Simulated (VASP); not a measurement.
Computed with PBE GGA, VASP's PBE PAW potentials (set 64) (plane waves; VASP).

VASP input:

**KPOINTS**
```
Automatic mesh
0
Gamma
8 8 2
0 0 0
```

### POSCAR
```
WSe2
1.0
  1.6345932253  -2.8311978231   0.0000000000
  1.6345932253   2.8311978231   0.0000000000
  0.0000000000   0.0000000000  12.6609466831
W Se
2 4
Direct
  0.3333330000   0.6666670000   0.2500000000
  0.6666670000   0.3333330000   0.7500000000
  0.3333330000   0.6666670000   0.8833748882
  0.6666670000   0.3333330000   0.3833748882
  0.6666670000   0.3333330000   0.1166251118
  0.3333330000   0.6666670000   0.6166251118
```

### INCAR
```
SYSTEM = WSe2
PREC = Accurate
ENCUT = 500
EDIFF = 1E-6
NELM = 100
ALGO = Normal
LREAL = .FALSE.
LASPH = .TRUE.
ISMEAR = 0
SIGMA = 0.05
GGA = PE
LMAXMIX = 6
LWAVE = .FALSE.
LCHARG = .FALSE.
IBRION = 2
ISIF = 3
NSW = 40
EDIFFG = -0.02
PSTRESS = 100
```

POTCAR, in this order: W_sv Se (PBE.64 set). Program: vasp_std.

Energy and stress use the plane-wave basis of the starting cell. Without a dispersion term in the relaxation, distances and binding between the weakly bound layers, chains or molecules are unreliable, and so is what depends on them.

Problem. Predict the energy per atom (σ→0), volume per atom.

Solution. 
```json
{
  "energy per atom (σ→0)": "-7.120 eV/atom",
  "volume_per_atom": "18.43 Å³/atom"
}
```

OSZICAR:
```
...
       N       E                     dE             d eps       ncg     rms          rms(c)
DAV:   1    -0.427192262400E+02   -0.44764E-02   -0.15829E-02  1319   0.919E-01    0.127E-01
DAV:   2    -0.427189108617E+02    0.31538E-03   -0.95964E-04  1394   0.185E-01    0.546E-02
DAV:   3    -0.427188244156E+02    0.86446E-04   -0.22733E-04  1425   0.939E-02    0.382E-02
DAV:   4    -0.427188199275E+02    0.44881E-05   -0.15828E-05  1507   0.242E-02    0.196E-02
DAV:   5    -0.427188152020E+02    0.47255E-05   -0.12747E-05  1491   0.214E-02    0.619E-03
DAV:   6    -0.427188147695E+02    0.43252E-06   -0.14710E-06   824   0.716E-03
  13 F= -.35816251E+02 E0= -.35816251E+02  d E =-.734956E-04
```

The compound is WSe2 in the 2H layered structure. This run relaxes it under an external pressure of 10 GPa. F and E0 in the last line of OSZICAR are enthalpies, which include the pressure–volume term; the energy per atom leaves that term out. Symmetry was kept, so distortions that lower it aren't found.
